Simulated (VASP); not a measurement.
VASP runs on CsSrF₃ (space group Pm-3m) share one base input (PBEsol GGA, plane waves, VASP's PBE PAW potentials (set 64)) and change the settings named in each case.

**KPOINTS**
```
kpoints
0
G
4 4 4
```

**INCAR**
```
ALGO = Normal
EDIFF = 1E-6
ENCUT = 400
GGA = PS
ISIF = 2
ISMEAR = -1
LASPH = .True.
LCHARG = .False.
LMAXMIX = 4
LREAL = .False.
LWAVE = .False.
NELM = 100
PREC = Accurate
SIGMA = 0.02
SYSTEM = CsSrF3
```

POSCAR:
```
CsSrF3
1
    4.7632500000     0.0000000000     0.0000000000
    0.0000000000     4.7632500000     0.0000000000
    0.0000000000     0.0000000000     4.7632500000
Cs Sr F
1 1 3
Direct
  0.0000000000   0.0000000000   0.0000000000
  0.5000000000   0.5000000000   0.5000000000
  0.0000000000   0.5000000000   0.5000000000
  0.5000000000   0.0000000000   0.5000000000
  0.5000000000   0.5000000000   0.0000000000
```

POTCAR, in this order: Cs_sv Sr_sv F (PBE.64 set). Program: vasp_std.

| change | E (eV/atom) | P (GPa) | gap on the mesh (eV) |
|---|---|---|---|
| base run | -5.1506 | -5.47 | 6.24 |
| GGA removed, POTCAR Cs_sv Sr_sv F (LDA.64 set) | -5.4358 | -7.84 | 6.06 |
| GGA_COMPAT = .FALSE., LNONCOLLINEAR = .TRUE., LSORBIT = .TRUE., MAGMOM = 0.0 0.0 0.0 0.0 0.0 0.0 0.0 0.0 0.0 0.0 0.0 0.0 0.0 0.0 0.0, program vasp_ncl | -5.2005 | -5.47 | 6.20 |
| KPOINTS 3×3×3 Γ-centred mesh | -5.1484 | -5.52 | 6.24 |
 Energies of different potentials or functionals have different zeros.

The structure comes from a computed database's CsSrF3 entry; how it stands against other phases isn't given here. The cell was not relaxed at this level.
